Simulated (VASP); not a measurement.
Data:

```xyz
2
Lattice="0.0000 3.2206 3.2206 3.2206 0.0000 3.2206 3.2206 3.2206 0.0000" Properties=species:S:1:pos:R:3 pbc="T T T"
Te     3.2206     3.2206     3.2206
Pb     0.0000     0.0000     0.1500
```

Computed with PBEsol GGA, VASP's PBE PAW potentials (set 64) (plane waves; VASP 6.6.1). Run with 480 eV cut-off, 8×8×8 Γ-centred mesh, Gaussian smearing of 0.050 eV, potentials Te Pb_d.

Problem. Which forces act on the atoms, in eV/Å?

Solution. 
| atom | Fx | Fy | Fz |
|---|---|---|---|
| Te1 | 0.000 | 0.000 | 0.131 |
| Pb2 | 0.000 | 0.000 | -0.131 |

Problem. Give the stress tensor in GPa (positive for a compressed cell).

Solution. 
```
0.01  0.00  0.00
0.00  0.01  0.00
0.00  0.00  0.89
```
The pressure is its mean diagonal, 0.30 GPa.

The compound is PbTe in the rock salt structure. This cell was strained or had an atom moved on purpose.
